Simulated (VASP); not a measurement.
All values below come from r2SCAN+rVV10 with spin-orbit coupling, VASP's PBE PAW potentials (set 64) (plane waves; VASP 6.6.1).

VASP input:

File KPOINTS_OPT:
```
k-points along high-symmetry lines
5
Line-mode
Reciprocal
  0.000000   0.000000   0.000000 ! GAMMA
  0.500000   0.000000   0.000000 ! M

  0.500000   0.000000   0.000000 ! M
  0.333333   0.333333   0.000000 ! K

  0.333333   0.333333   0.000000 ! K
  0.000000   0.000000   0.000000 ! GAMMA

  0.000000   0.000000   0.000000 ! GAMMA
  0.000000   0.000000   0.500000 ! A

  0.000000   0.000000   0.500000 ! A
  0.500000   0.000000   0.500000 ! L

  0.500000   0.000000   0.500000 ! L
  0.333333   0.333333   0.500000 ! H

  0.333333   0.333333   0.500000 ! H
  0.000000   0.000000   0.500000 ! A

  0.500000   0.000000   0.500000 ! L
  0.500000   0.000000   0.000000 ! M

  0.333333   0.333333   0.500000 ! H
  0.333333   0.333333   0.000000 ! K
```

### INCAR
```
SYSTEM  =  YbB2
PREC  =  Accurate; ENCUT  =  520; LREAL  =  .False.
LASPH  =  .True.
EDIFF  =  1E-6; NELM  =  100; ALGO  =  Normal
LMAXMIX  =  6; LMIXTAU  =  .True.
ISMEAR  =  0; SIGMA  =  0.05
METAGGA  =  R2SCAN; LUSE_VDW  =  .True.; BPARAM  =  11.95
CPARAM  =  0.0093; GGA_COMPAT  =  .False.
MAGMOM  =  9*0; LSORBIT  =  .True.
LWAVE  =  .False.; LCHARG  =  .False.
```

File KPOINTS:
```
Regular mesh
0
G
  10 10 7
0 0 0
```

**POSCAR**
```
YbB2
1
    3.1830446689     0.0000000000     0.0000000000
   -1.5915223344     2.7565971979     0.0000000000
    0.0000000000    -0.0000000000     4.0177870714
Yb B
1 2
Direct
  0.0000000000   0.0000000000   0.0000000000
  0.3333330000   0.6666670000   0.5000000000
  0.6666670000   0.3333330000   0.5000000000
```

POTCAR, in this order: Yb_2 B (PBE.64 set). Program: vasp_ncl.

Output of the run:

File OSZICAR:
```
       N       E                     dE             d eps       ncg     rms          rms(c)
DAV:   1     0.155616301375E+02    0.15562E+02   -0.65493E+03  2712   0.127E+03
DAV:   2    -0.485946467934E+02   -0.64156E+02   -0.61264E+02  2904   0.294E+02
DAV:   3    -0.512161203830E+02   -0.26215E+01   -0.25844E+01  3096   0.440E+01
DAV:   4    -0.512406356591E+02   -0.24515E-01   -0.24485E-01  3012   0.404E+00
DAV:   5    -0.512408207920E+02   -0.18513E-03   -0.18511E-03  2908   0.344E-01    0.216E+01
DAV:   6    -0.492278224798E+02    0.20130E+01   -0.20779E+00  2878   0.127E+01    0.151E+01
DAV:   7    -0.490979202964E+02    0.12990E+00   -0.40893E-01  3028   0.666E+00    0.562E+00
DAV:   8    -0.493086346698E+02   -0.21071E+00   -0.31989E-01  2724   0.516E+00    0.270E+00
DAV:   9    -0.492717210879E+02    0.36914E-01   -0.15145E-01  2898   0.269E+00    0.828E-01
DAV:  10    -0.492866326502E+02   -0.14912E-01   -0.17520E-02  2722   0.154E+00    0.476E-01
DAV:  11    -0.492860124780E+02    0.62017E-03   -0.19189E-03  3046   0.322E-01    0.168E-01
DAV:  12    -0.492861904157E+02   -0.17794E-03   -0.55973E-04  2992   0.273E-01    0.306E-02
DAV:  13    -0.492862644978E+02   -0.74082E-04   -0.96734E-05  2818   0.955E-02    0.289E-02
DAV:  14    -0.492862651535E+02   -0.65572E-06   -0.21449E-06  2916   0.176E-02
   1 F= -.49286265E+02 E0= -.49284938E+02  d E =-.265385E-02  mag=     0.0000    -0.0000    -0.0000
       N       E                     dE             ncg
```

OUTCAR:
```
------------------------ aborting loop because EDIFF is reached ----------------------------------------
  FORCE on cell =-STRESS in cart. coord.  units (eV):
  Direction    XX          YY          ZZ          XY          YZ          ZX
  --------------------------------------------------------------------------------------
  Total       -0.0583203     -0.0583203     -0.0859514     -0.0000000     -0.0000000      0.0000000
  in kB       -2.6504995     -2.6504988     -3.9062539     -0.0000000     -0.0000000      0.0000000
  external PRESSURE =      -3.0690841 kB  Pullay stress =       0.0000000 kB
  volume of cell :       35.25
      direct lattice vectors                 reciprocal lattice vectors
     3.183044669  0.000000000  0.000000000     0.314164614  0.181383047  0.000000000
    -1.591522334  2.756597198  0.000000000     0.000000000  0.362766095  0.000000000
     0.000000000  0.000000000  4.017787071     0.000000000  0.000000000  0.248893230
 POSITION                                       TOTAL-FORCE (eV/Angst)
 -----------------------------------------------------------------------------------
      0.00000      0.00000      0.00000        -0.000000      0.000000     -0.000000
     -0.00000      1.83773      2.00889        -0.000000     -0.000000     -0.000000
      1.59152      0.91886      2.00889         0.000000      0.000000      0.000000
 -----------------------------------------------------------------------------------
    total drift:                                0.000000      0.000000      0.000000
  FREE ENERGIE OF THE ION-ELECTRON SYSTEM (eV)
  ---------------------------------------------------
  free  energy   TOTEN  =       -49.2862651535 eV

  energy  without entropy=      -49.2836113047  energy(sigma->0) =      -49.28493823

 Ion:    1  E_soc:     -0.5722325

 Ion:    2  E_soc:     -0.0000082

 Ion:    3  E_soc:     -0.0000082
```
(Selected blocks of OUTCAR.)

The run gives a metal. The Yb_2 potential freezes the 4f electrons in the core and holds Yb divalent, so 4f levels, their magnetism and any trivalent character of Yb are missing.

The structure comes from a measured YbB2 entry (P6/mmm) of the Crystallography Open Database, whose conditions weren't checked. It was relaxed first, which took a from 3.25 to 3.18 Å and c from 3.73 to 4.02 Å. Such a long c suggests that divalent Yb is the wrong valence here, so the results describe a model with divalent Yb rather than the measured crystal.
